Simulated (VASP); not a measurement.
**VASP 6.6.1 run: LaN**

INCAR

```
MAGMOM = 0.5 0.5
ISMEAR = -1
SIGMA = 0.02
LREAL = .TRUE.
ENCUT = 520
LWAVE = .FALSE.
GGA = PE
LCHARG = .FALSE.
ISIF = 2
ISPIN = 2
EDIFF = 1E-7
PREC = Accurate
IBRION = -1
NBANDS = 15
LASPH = .TRUE.
NELM = 120
NSW = 0
```

KPOINTS

```
KPOINTS created by Atomic Simulation Environment
0
Gamma
8 8 8
0 0 0
```

POSCAR

```
La N
 1.0000000000000000
    -0.0000000000000000    2.8023844609347810    2.8023844609347810
     2.8023844609347810    0.0000000000000000    2.8023844609347810
     2.8023844609347810    2.8023844609347810    0.0000000000000000
 La  N
   1   1
Cartesian
  0.0000000000000000  0.0000000000000000 -0.0000000000000000
  1.4011922304673903  1.4011922304673903  1.4011922304673903
```

The recommended PBE PAW datasets give the neutral cell 16 valence electrons.

Command

```
mpirun -np 1 vasp_std
```

Q: Predict the outcome of this run.

A: It converged. Results: pressure 3.1 GPa; magnetic moment of the cell 0.00 μB.

OSZICAR

```
N       E                     dE             d eps       ncg     rms          rms(c)
DAV:   1     0.141496858005E+03    0.14150E+03   -0.58082E+03  1796   0.144E+03
DAV:   2     0.426284340287E+01   -0.13723E+03   -0.12048E+03  2197   0.224E+02
DAV:   3    -0.184671977307E+02   -0.22730E+02   -0.21516E+02  2605   0.116E+02
DAV:   4    -0.192384602214E+02   -0.77126E+00   -0.76622E+00  2902   0.199E+01
DAV:   5    -0.192951952638E+02   -0.56735E-01   -0.56725E-01  2461   0.510E+00    0.109E+01
DAV:   6    -0.161065250967E+02    0.31887E+01   -0.32138E+01  3009   0.314E+01    0.589E+00
DAV:   7    -0.157918296789E+02    0.31470E+00   -0.28538E+00  3130   0.142E+01    0.260E+00
DAV:   8    -0.157834755297E+02    0.83541E-02   -0.35234E-01  3088   0.520E+00    0.933E-01
DAV:   9    -0.157758573672E+02    0.76182E-02   -0.58938E-02  3108   0.186E+00    0.466E-01
DAV:  10    -0.157771719348E+02   -0.13146E-02   -0.46840E-03  2929   0.802E-01    0.299E-01
DAV:  11    -0.157766943334E+02    0.47760E-03   -0.12861E-03  3015   0.484E-01    0.753E-02
DAV:  12    -0.157767366634E+02   -0.42330E-04   -0.27818E-04  3057   0.163E-01    0.493E-02
DAV:  13    -0.157767615177E+02   -0.24854E-04   -0.13108E-04  3204   0.104E-01    0.238E-02
DAV:  14    -0.157767591554E+02    0.23623E-05   -0.24255E-05  2920   0.566E-02    0.684E-03
DAV:  15    -0.157767606191E+02   -0.14637E-05   -0.39488E-06  2692   0.167E-02    0.513E-03
DAV:  16    -0.157767608672E+02   -0.24813E-06   -0.80987E-07  2275   0.709E-03    0.259E-03
DAV:  17    -0.157767608685E+02   -0.12842E-08   -0.20512E-07  2380   0.518E-03
   1 F= -.15776761E+02 E0= -.15776761E+02  d E =-.509167E-12  mag=    -0.0000
```

Standard output (part)

```
POSCAR found type information on POSCAR LaN
 POSCAR found :  2 types and       2 ions
|     You have a (more or less) 'small supercell' and for smaller cells       |
|     it is recommended to use the reciprocal-space projection scheme!        |
|     The real-space optimization is not efficient for small cells and it     |
|     is also less accurate ...                                               |
|     Therefore, set LREAL=.FALSE. in the INCAR file.                         |
|     The real-space projection scheme for the treatment of the non-local     |
|     real-space optimization of all non-local projectors! BE WARNED that     |
|     a calculation using the real-space projection scheme together with      |
|     non-local projectors which were not real-space optimized (according     |
|     to the plane-wave cutoff used in this calculation) might give more      |
|     or less inaccurate results. I hope you know what you are doing.         |
 LDA part: xc-table for (Slater+PW92), standard interpolation
 POSCAR, INCAR and KPOINTS ok, starting setup
 WAVECAR not read
 entering main loop
```

These settings aren't sound, so the numbers aren't properties of the crystal.

On sound settings PBE gives a gap of 1.20 eV on its mesh and a pressure of 0.2 GPa for the intended cell.

The VASP run behind this (2 atoms in its input) took 2.2 min of wall time on one MPI rank of Intel Xeon Platinum 8488C. The host was shared, so the time is rough.
